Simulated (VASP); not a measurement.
# Mg₆GaB: molecular dynamics with a thermostat

Mg₆GaB, Amm2 (no. 38), 8 atoms in the cell. PBE, molecular dynamics; PAW potentials Ga, Mg, B (PBE set).

Ensemble: Nose-Hoover chain; Target temperature (K): 600.

## Input

INCAR:
```
SYSTEM = Mg6GaB
GGA      = PE             ! functional
PREC     = Normal         ! precision mode
ENCUT    = 320            ! plane-wave cutoff, eV
EDIFF    = 1E-6           ! SCF threshold, eV
NELMIN   = 4            
NELM     = 60             ! most SCF steps
ALGO     = Fast           ! electronic algorithm
LREAL    = Auto         
LASPH    = .TRUE.         ! aspherical terms in the spheres
ISMEAR   = -1             ! smearing method
SIGMA    = 0.05           ! smearing width, eV
ISYM     = 0            
LWAVE    = .FALSE.        ! write WAVECAR
LCHARG   = .FALSE.        ! write CHGCAR
IBRION   = 0              ! ionic algorithm
NSW      = 60             ! ionic steps
POTIM    = 1.0            ! step
TEBEG    = 600          
ISIF     = 2              ! what is computed and relaxed
RANDOM_SEED= 314814 0 0   
MDALGO   = 4            
NHC_NCHAINS= 3            
NHC_PERIOD= 30           
KPAR     = 2             
```

KPOINTS:
```
k-points
0
Gamma
  3 2 2
```

POSCAR:
```
Mg6GaB
1.0
    4.0448750000      0.0000000000      0.0000000000
    0.0000000000      4.0198530000      4.7910160000
    0.0000000000     -4.0198530000      4.7910160000
Ga Mg B
1 6 1
Direct
    0.5000000000      0.5635560000      0.5635560000
    0.5000000000      0.1306260000      0.1306260000
    0.5000000000      0.0501830000      0.6879180000
    0.5000000000      0.6879180000      0.0501830000
    0.0000000000      0.3575780000      0.3575780000
    0.0000000000      0.3850970000      0.8413190000
    0.0000000000      0.8413190000      0.3850970000
    0.0000000000      0.9837220000      0.9837220000
```

Commands:
```
cat potpaw_PBE.64/Ga/POTCAR potpaw_PBE.64/Mg/POTCAR potpaw_PBE.64/B/POTCAR > POTCAR
mpirun -np 2 vasp_std > vasp.out
```

## Result

- Mean temperature (K): 386
- Spread of the conserved energy (meV/atom): 0.04
- Rise of the mean potential energy above the start (meV/atom): 37.0
- Electronic steps per ionic step after the first: 4.0

Course of the run:

| Time (fs) | Temperature (K) | Potential energy less the first (meV/atom) | Conserved energy less the first (meV/atom) |
|---|---|---|---|
| 1 | 600 | 0.0 | 0.00 |
| 6 | 574 | 3.0 | -0.00 |
| 10 | 518 | 9.4 | 0.00 |
| 15 | 422 | 20.8 | 0.01 |
| 19 | 342 | 30.8 | 0.02 |
| 24 | 264 | 41.3 | 0.02 |
| 28 | 230 | 47.0 | 0.02 |
| 33 | 229 | 50.6 | 0.01 |
| 37 | 256 | 51.3 | 0.02 |
| 42 | 318 | 50.6 | 0.02 |
| 46 | 378 | 49.7 | 0.02 |
| 51 | 439 | 49.8 | 0.03 |
| 55 | 463 | 51.6 | 0.03 |
| 60 | 461 | 56.3 | 0.03 |

REPORT:
```
MDALGO =   4
           NHC_NCHAINS =   3
            NHC_PERIOD =    30
            NHC_NRESPA =    1
                NHC_NS =  1
               SCALING =       0
                 CNEXP =     9.000   14.000
           RANDOM_SEED =            314814                0                0

   original number of atomic DOF:         21
   number of independent constraints:      0
   number of active DOF:                  21

========================================
         MD step No.       1
========================================

  Atomic velocities initialized by STEP_tb

  >Nose-Hoover_chains
                       xs       vs(fs^-1)
   nhc_s>  -0.11086068E-07  -0.44339654E-07
   nhc_s>  -0.13889371E-03  -0.55559414E-03
   nhc_s>  -0.13888889E-03  -0.55547839E-03

  >Energies
                    E_tot             E_pot             E_kin               EPS                ES
   e_b>   -0.16755293E+02   -0.17298145E+02    0.54285198E+00    0.14361313E-04   -0.14374596E-04

  >Temperature
               T_sim     T_inst
   tmprt>    600.000    599.952

           RANDOM_SEED =            314814               48                0

[... steps left out ...]

========================================
         MD step No.      60
========================================

  >Nose-Hoover_chains
                       xs       vs(fs^-1)
   nhc_s>  -0.54750516E+00  -0.74779314E-02
   nhc_s>   0.94745173E+00   0.70525748E-01
   nhc_s>  -0.50239433E+00   0.66954465E-01

  >Energies
                    E_tot             E_pot             E_kin               EPS                ES
   e_b>   -0.16755027E+02   -0.16847857E+02    0.41694092E+00    0.24735295E+00   -0.57146457E+00

  >Temperature
               T_sim     T_inst
   tmprt>    600.000    460.797

           RANDOM_SEED =            314814               48                0
```

OSZICAR:
```
N       E                     dE             d eps       ncg     rms          rms(c)
DAV:   1     0.125817367573E+02    0.12582E+02   -0.42949E+03   224   0.660E+02
DAV:   2    -0.175410427629E+02   -0.30123E+02   -0.28267E+02   314   0.845E+01
DAV:   3    -0.193503102646E+02   -0.18093E+01   -0.17921E+01   296   0.216E+01
DAV:   4    -0.193735026293E+02   -0.23192E-01   -0.23183E-01   278   0.279E+00
DAV:   5    -0.193739366424E+02   -0.43401E-03   -0.43397E-03   296   0.363E-01    0.609E+00
RMM:   6    -0.173524350547E+02    0.20215E+01   -0.83303E+00   225   0.949E+00    0.233E+00
RMM:   7    -0.173199506545E+02    0.32484E-01   -0.72730E-01   226   0.423E+00    0.147E+00
RMM:   8    -0.172978312078E+02    0.22119E-01   -0.17935E-01   230   0.186E+00    0.346E-01
RMM:   9    -0.172985146565E+02   -0.68345E-03   -0.34553E-02   235   0.767E-01    0.128E-01
RMM:  10    -0.172981005543E+02    0.41410E-03   -0.29883E-03   226   0.315E-01    0.435E-02
RMM:  11    -0.172981356651E+02   -0.35111E-04   -0.74422E-04   234   0.127E-01    0.171E-02
RMM:  12    -0.172981433876E+02   -0.77224E-05   -0.10298E-04   230   0.529E-02    0.501E-03
[... left out ...]
     58 T=   465. E= -.16751648E+02 F= -.16864851E+02 E0= -.16854269E+02  EK= 0.42425E+00 SP= -.57E+00 SK= 0.26E+00
     59 T=   463. E= -.16751796E+02 F= -.16856600E+02 E0= -.16846078E+02  EK= 0.42254E+00 SP= -.57E+00 SK= 0.25E+00
[... last step whole ...]
       N       E                     dE             d eps       ncg     rms          rms(c)
DAV:   1    -0.168478557496E+02    0.87441E-02   -0.11229E-03   224   0.284E-01    0.129E-03
RMM:   2    -0.168478564851E+02   -0.73555E-06   -0.73072E-06   191   0.231E-02    0.743E-04
RMM:   3    -0.168478565105E+02   -0.25361E-07   -0.31706E-07   120   0.404E-03    0.582E-04
RMM:   4    -0.168478565079E+02    0.25975E-08   -0.20622E-08    35   0.122E-03
     60 T=   461. E= -.16751925E+02 F= -.16847857E+02 E0= -.16837386E+02  EK= 0.42004E+00 SP= -.57E+00 SK= 0.25E+00
```

Limits: 60 fs of 8 atoms are too short for converged averages; the cell is only 4.0 Å across, so each atom moves in step with near copies of itself.

VASP 6.6.1 took 204 s on 2 cores (Intel Xeon Platinum 8259CL @ 2.50GHz (Skylake/Cascade Lake)), a shared host.
